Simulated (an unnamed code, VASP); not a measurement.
**LiMgBr3 in two plane-wave programs**

Aim: how closely do two programs agree when they are given the same cell, functional and k mesh? The cell is generated by rule, not measured, and may not be a known phase. The cell is taken from a series of runs on this material, whose earlier steps may have relaxed, scaled, displaced or heated it; both programs get it as it stands.

Program: the unnamed code. Level of theory: plane waves, with VASP 6.6.1 beside it; PBEsol. Results are calculated unless marked as measured.

The structure was built from a prototype and need not be the compound's stable phase.

## (1) The structure

It takes space group R3m (No. 160, trigonal). The conventional cell has a = 7.402 Å, b = 7.402 Å, c = 9.484 Å, α = 90.00°, β = 90.00°, γ = 120.00°. Nearest to Li lie 3 Br at 2.53 Å. Nearest to Mg lie 6 Br at 2.61 to 2.72 Å. Nearest to Br lie 1 Li at 2.53 Å and 2 Mg at 2.61 to 2.72 Å. Farther neighbours and most contacts between anions are not listed.

As a file:

```xyz
5
Lattice="3.7011 2.1368 3.1612 -3.7011 2.1368 3.1612 0.0000 -4.2736 3.1612" Properties=species:S:1:pos:R:3 pbc="T T T"
Li    0.0000    0.0000    1.4507
Mg    0.0000    0.0000    4.6516
Br   -1.9026    1.0984    6.0631
Br    1.9026    1.0984    6.0631
Br    0.0000   -2.1969    6.0631
```

## (2) VASP: zone-centre phonons, PBEsol

Second derivatives magnify differences that forces hide, and they need a tight electronic threshold.

Lines of VASP's logs that name or quote its potential files are left out.

The input, INCAR:

```
SYSTEM = LiMgBr3
PREC = Accurate
ENCUT = 750
EDIFF = 1E-08
NELM = 120
ISMEAR = 0
SIGMA = 0.01
LREAL = .FALSE.
ALGO = Normal
GGA = PS
NBANDS = 19
LORBIT = 11
LWAVE = .FALSE.
LCHARG = .FALSE.
ISIF = 2
IBRION = 8
LEPSILON = .TRUE.
LASPH = .TRUE.
GGA_COMPAT = .FALSE.
EFERMI = MIDGAP
KPAR = 2
```

The input, POSCAR:

```
LiMgBr3
1.0
    3.7010655631      2.1368111991      3.1612021410
   -3.7010655631      2.1368111991      3.1612021410
    0.0000000000     -4.2736223983      3.1612021410
Li Mg Br
1 1 3
Direct
    0.1529731621      0.1529731621      0.1529731621
    0.4904897102      0.4904897102      0.4904897102
    0.4679710098      0.9820284969      0.4679710098
    0.9820284969      0.4679710098      0.4679710098
    0.4679710098      0.4679710098      0.9820284969
```

The input, KPOINTS:

```
Automatic mesh
0
Gamma
6 6 6
0 0 0
```

Potentials, in the order of the species: Li_sv, Mg and Br (PBE family, release 64).

Started as:

```
> mpirun -np 2 vasp_std
```

Numbers of over 12 decimals in the logs are rounded to 6 here.

Log:

```text
[banner, memory and clock lines left out]
running    2 mpi-ranks, on    1 nodes
 distrk:  each k-point on    1 cores,    2 groups
 distr:  one band on    1 cores,    1 groups

 POSCAR found type information on POSCAR LiMgBr
 POSCAR found :  3 types and       5 ions
|                                                                             |
|               ----> ADVICE to this user running VASP <----                  |
|                                                                             |
|     You enforced a specific xc type in the INCAR file but a different       |
|     [... a line on the potential file left out ...]
|     I HOPE YOU KNOW WHAT YOU ARE DOING!                                     |
|                                                                             |

 LDA part: xc-table for (Slater+PW92), standard interpolation
 POSCAR, INCAR and KPOINTS ok, starting setup
 FFT: planning ... GRIDC
 FFT: planning ... GRID_SOFT
 FFT: planning ... GRID
 WAVECAR not read
 entering main loop
       N       E                     dE             d eps       ncg     rms          rms(c)
DAV:   1     0.193448170427E+03    0.19345E+03   -0.12662E+04  1216   0.153E+03
DAV:   2     0.602958281876E+01   -0.18742E+03   -0.18158E+03  1637   0.236E+02
DAV:   3    -0.146249212244E+02   -0.20655E+02   -0.20603E+02  1489   0.826E+01
DAV:   4    -0.164734081219E+02   -0.18485E+01   -0.18429E+01  2336   0.172E+01
DAV:   5    -0.165180533185E+02   -0.44645E-01   -0.44641E-01  1602   0.305E+00    0.409E+00
DAV:   6    -0.160677803044E+02    0.45027E+00   -0.68097E-01  1402   0.376E+00    0.233E+00
DAV:   7    -0.159857828408E+02    0.81997E-01   -0.38317E-01  1491   0.282E+00    0.958E-01
DAV:   8    -0.159984024334E+02   -0.12620E-01   -0.25151E-02  1645   0.986E-01    0.171E-01
DAV:   9    -0.160007440369E+02   -0.23416E-02   -0.12339E-03  1655   0.202E-01    0.864E-02
DAV:  10    -0.160033200832E+02   -0.25760E-02   -0.20589E-03  1288   0.236E-01    0.218E-02
DAV:  11    -0.160034660111E+02   -0.14593E-03   -0.10276E-04  1663   0.549E-02    0.173E-02
DAV:  12    -0.160034991306E+02   -0.33120E-04   -0.37508E-05  1391   0.347E-02    0.259E-03
DAV:  13    -0.160035003839E+02   -0.12533E-05   -0.29951E-06  1911   0.975E-03    0.259E-03
DAV:  14    -0.160035006061E+02   -0.22220E-06   -0.24132E-07  1420   0.338E-03    0.116E-03
DAV:  15    -0.160035007264E+02   -0.12025E-06   -0.12921E-07  1396   0.232E-03    0.204E-04
DAV:  16    -0.160035007333E+02   -0.69144E-08   -0.19777E-08  1523   0.883E-04
   1 F= -.16003501E+02 E0= -.16003501E+02  d E =0.000000E+00
 Linear response reoptimize wavefunctions to high precision
DAV:   1    -0.160035007371E+02   -0.37878E-08   -0.10563E-09  1455   0.223E-04
DAV:   2    -0.160035007371E+02    0.68212E-12   -0.13345E-10  1255   0.787E-05
 Linear response G [H, r] |phi>, progress :
  Direction:   1
       N       E                     dE             d eps       ncg     rms
RMM:   1    -0.904286880076E+02   -0.90429E+02    0.57144E+02  1973   0.212E+02
RMM:   2    -0.102886815606E+03   -0.12458E+02   -0.67672E+01  2495   0.362E+01
RMM:   3    -0.103569447785E+03   -0.68263E+00   -0.44258E+00  2889   0.888E+00
RMM:   4    -0.103668476899E+03   -0.99029E-01   -0.82964E-01  3058   0.365E+00
RMM:   5    -0.103687389030E+03   -0.18912E-01   -0.15588E-01  3122   0.147E+00
RMM:   6    -0.103689766307E+03   -0.23773E-02   -0.33280E-02  3145   0.640E-01
RMM:   7    -0.103690075523E+03   -0.30922E-03   -0.67181E-03  3204   0.236E-01
RMM:   8    -0.103690164480E+03   -0.88957E-04   -0.14348E-02  3266   0.106E-01
RMM:   9    -0.103690170011E+03   -0.55315E-05   -0.12880E-02  3255   0.491E-02
RMM:  10    -0.103690161469E+03    0.85425E-05   -0.86524E-03  3242   0.235E-02
RMM:  11    -0.103690162078E+03   -0.60953E-06   -0.43159E-03  3252   0.118E-02
RMM:  12    -0.103690160660E+03    0.14184E-05   -0.21607E-03  3261   0.640E-03
RMM:  13    -0.103690161607E+03   -0.94721E-06   -0.11660E-03  3193   0.370E-03
RMM:  14    -0.103690161410E+03    0.19727E-06   -0.43976E-04  3108   0.240E-03
RMM:  15    -0.103690160958E+03    0.45178E-06   -0.39196E-04  2964   0.173E-03
RMM:  16    -0.103690161098E+03   -0.13947E-06   -0.16056E-04  2677   0.140E-03
RMM:  17    -0.103690160995E+03    0.10294E-06   -0.13848E-04  2412   0.123E-03
RMM:  18    -0.103690160987E+03    0.75993E-08   -0.63433E-05  2347   0.115E-03
RMM:  19    -0.103690161008E+03   -0.21198E-07   -0.54910E-05  2280   0.110E-03
RMM:  20    -0.103690161048E+03   -0.39753E-07   -0.30006E-05  2214   0.108E-03
RMM:  21    -0.103690161044E+03    0.40103E-08   -0.14491E-05  2206   0.107E-03
 Linear response G [H, r] |phi>, progress :
  Direction:   2
       N       E                     dE             d eps       ncg     rms
RMM:   1    -0.925283206935E+02   -0.92528E+02    0.58097E+02  1996   0.212E+02
[...]
Linear response DOF=           6
 Linear response progress:
  Degree of freedom:   1/  6
       N       E                     dE             d eps       ncg     rms          rms(c)
RMM:   1    -0.154969503117E+00   -0.15497E+00    0.20429E+00  4965   0.180E+01
RMM:   2    -0.159942253308E+00   -0.49728E-02   -0.23116E-02  8689   0.733E-01    0.123E-01
RMM:   3    -0.159691241369E+00    0.25101E-03   -0.46058E-03 10426   0.290E-01    0.642E-02
[...]
RMM:  12    -0.161874749922E+00    0.20251E-06   -0.75522E-09  3191   0.100E-04    0.149E-05
RMM:  13    -0.161873781547E+00    0.96838E-06   -0.53274E-09  2839   0.765E-05    0.151E-05
RMM:  14    -0.161873807531E+00   -0.25984E-07   -0.25513E-09  3113   0.354E-05    0.579E-06
RMM:  15    -0.161873818287E+00   -0.10755E-07    0.62956E-10  3014   0.239E-05    0.295E-06
RMM:  16    -0.161873828298E+00   -0.10011E-07    0.97584E-10  2844   0.200E-05    0.556E-07
RMM:  17    -0.161873827112E+00    0.11853E-08   -0.15009E-10  2450   0.182E-05    0.123E-07
 first order change of Fermi-energy  -0.45143E+00
 force on displaced ion       1 direction 3 :  -0.000   0.000  -1.966
 Born effective charge ion    1 direction 3 :   0.000  -0.000   0.970
 Linear response progress:
  Degree of freedom:   3/  6
       N       E                     dE             d eps       ncg     rms          rms(c)
RMM:   1    -0.278398111212E-02   -0.27840E-02    0.25779E-03  9985   0.374E-01
RMM:   2    -0.268726282523E-02    0.96718E-04   -0.20921E-04  8451   0.768E-02    0.706E-02
RMM:   3    -0.264175224519E-02    0.45511E-04   -0.64416E-05  8660   0.333E-02    0.375E-02
RMM:   4    -0.262864297587E-02    0.13109E-04   -0.37879E-05  8841   0.260E-02    0.686E-03
RMM:   5    -0.261415026389E-02    0.14493E-04   -0.48653E-06  9059   0.107E-02    0.115E-03
RMM:   6    -0.261451936358E-02   -0.36910E-06   -0.69077E-07 10482   0.337E-03    0.597E-04
RMM:   7    -0.261219018217E-02    0.23292E-05   -0.14932E-07 10121   0.178E-03    0.121E-04
RMM:   8    -0.261235729841E-02   -0.16712E-06    0.82586E-08 11560   0.673E-04    0.737E-05
RMM:   9    -0.261235649325E-02    0.80516E-09    0.81055E-09 11063   0.304E-04    0.364E-05
 first order change of Fermi-energy  -0.33814E-06
 force on displaced ion       2 direction 1 :  -2.194  -0.000   0.000
 Born effective charge ion    2 direction 1 :   2.400  -0.000  -0.000
 Linear response progress:
  Degree of freedom:   4/  6
       N       E                     dE             d eps       ncg     rms          rms(c)
RMM:   1    -0.282170048709E-02   -0.28217E-02    0.28103E-03  2769   0.381E-01
RMM:   2    -0.270575941707E-02    0.11594E-03   -0.20815E-04  2364   0.802E-02    0.715E-02
RMM:   3    -0.265978782387E-02    0.45972E-04   -0.77201E-05  2458   0.374E-02    0.383E-02
RMM:   4    -0.265071483520E-02    0.90730E-05   -0.39559E-05  2493   0.259E-02    0.690E-03
RMM:   5    -0.263840093584E-02    0.12314E-04   -0.45377E-06  2564   0.100E-02    0.152E-03
RMM:   6    -0.263799643487E-02    0.40450E-06   -0.61219E-07  2957   0.349E-03    0.731E-04
RMM:   7    -0.263595079379E-02    0.20456E-05   -0.11598E-07  2899   0.165E-03    0.152E-04
RMM:   8    -0.263598860622E-02   -0.37812E-07   -0.21826E-08  3104   0.597E-04    0.914E-05
RMM:   9    -0.263596243483E-02    0.26171E-07    0.12731E-08  2997   0.269E-04    0.384E-05
RMM:  10    -0.263603431969E-02   -0.71885E-07   -0.41936E-08  3133   0.132E-04    0.177E-05
RMM:  11    -0.263601119814E-02    0.23122E-07   -0.17818E-09  3064   0.639E-05    0.350E-06
RMM:  12    -0.263601083049E-02    0.36765E-09   -0.15429E-08  3187   0.285E-05    0.210E-06
 first order change of Fermi-energy   0.69243E-01
 force on displaced ion       2 direction 3 :  -0.000   0.000  -2.764
 Born effective charge ion    2 direction 3 :   0.000  -0.000   2.475
 Linear response progress:
  Degree of freedom:   5/  6
       N       E                     dE             d eps       ncg     rms          rms(c)
RMM:   1    -0.151368304856E+00   -0.15137E+00    0.85532E-02 10660   0.185E+00
RMM:   2    -0.150418187042E+00    0.95012E-03   -0.32070E-03  8872   0.302E-01    0.791E-02
RMM:   3    -0.150832439486E+00   -0.41425E-03   -0.51338E-04 10394   0.105E-01    0.369E-02
RMM:   4    -0.151237112360E+00   -0.40467E-03   -0.16971E-04 10634   0.537E-02    0.111E-02
RMM:   5    -0.151262875593E+00   -0.25763E-04   -0.24353E-05 11497   0.219E-02    0.693E-03
RMM:   6    -0.151266551117E+00   -0.36755E-05   -0.32787E-06 11598   0.897E-03    0.247E-03
RMM:   7    -0.151268168153E+00   -0.16170E-05   -0.42967E-06 11545   0.370E-03    0.958E-04
RMM:   8    -0.151268494385E+00   -0.32623E-06   -0.47569E-06 11909   0.181E-03    0.200E-04
RMM:   9    -0.151268081579E+00    0.41281E-06    0.37064E-06 12278   0.844E-04    0.101E-04
RMM:  10    -0.151267739373E+00    0.34221E-06   -0.93695E-07 12242   0.342E-04    0.806E-05
RMM:  11    -0.151267840108E+00   -0.10074E-06   -0.53321E-07 12346   0.135E-04    0.258E-05
RMM:  12    -0.151267879508E+00   -0.39400E-07   -0.36862E-07 12215   0.680E-05    0.144E-05
RMM:  13    -0.151267882579E+00   -0.30707E-08   -0.98666E-08 12080   0.389E-05    0.300E-06
 first order change of Fermi-energy  -0.91355E-01
 force on displaced ion       3 direction 1 :  -3.712   1.826   1.092
 Born effective charge ion    3 direction 1 :  -1.457   0.485   0.479
 Linear response progress:
  Degree of freedom:   6/  6
       N       E                     dE             d eps       ncg     rms          rms(c)
RMM:   1    -0.150095124233E+00   -0.15010E+00    0.83890E-02  6383   0.182E+00
RMM:   2    -0.149810954432E+00    0.28417E-03   -0.23694E-03  5286   0.252E-01    0.623E-02
RMM:   3    -0.150194448800E+00   -0.38349E-03   -0.40052E-04  6275   0.924E-02    0.308E-02
RMM:   4    -0.150569272134E+00   -0.37482E-03   -0.14197E-04  6376   0.495E-02    0.103E-02
RMM:   5    -0.150588410554E+00   -0.19138E-04   -0.23405E-05  6803   0.212E-02    0.706E-03
RMM:   6    -0.150591206208E+00   -0.27957E-05   -0.35784E-06  6885   0.869E-03    0.182E-03
RMM:   7    -0.150589199777E+00    0.20064E-05    0.10403E-06  6953   0.331E-03    0.767E-04
RMM:   8    -0.150588934599E+00    0.26518E-06   -0.51052E-06  6994   0.161E-03    0.229E-04
RMM:   9    -0.150588843824E+00    0.90775E-07    0.66804E-06  7154   0.763E-04    0.891E-05
RMM:  10    -0.150588389589E+00    0.45423E-06    0.32418E-07  7132   0.320E-04    0.626E-05
RMM:  11    -0.150588496953E+00   -0.10736E-06    0.20391E-07  7271   0.135E-04    0.166E-05
RMM:  12    -0.150588493905E+00    0.30481E-08   -0.12829E-07  7168   0.738E-05    0.741E-06
RMM:  13    -0.150588512880E+00   -0.18975E-07   -0.21192E-08  7149   0.454E-05    0.165E-06
RMM:  14    -0.150588511659E+00    0.12208E-08    0.13824E-08  7095   0.345E-05    0.678E-07
 first order change of Fermi-energy   0.12738E+00
 force on displaced ion       3 direction 3 :   1.092  -0.630  -2.494
 Born effective charge ion    3 direction 3 :   0.501  -0.289  -1.149
 Born effective charges drift removed
 Linear response finished
```

[end of part 1 of 3]

[Lines on the potential files, build, host, timing and source positions are cut from VASP's logs without a mark.]

[Logs are printed without paths, hosts, clocks, repeated set-up lines and the standing remarks that a program may print on its own settings, such as how far it seeks lower states.]

[Hosts, paths, dates, database ids (printed as entryN), source tags and the programs' standing remarks are cut or masked in the printed files.]

[VASP runs that did not converge can be left out without a line of their own.]
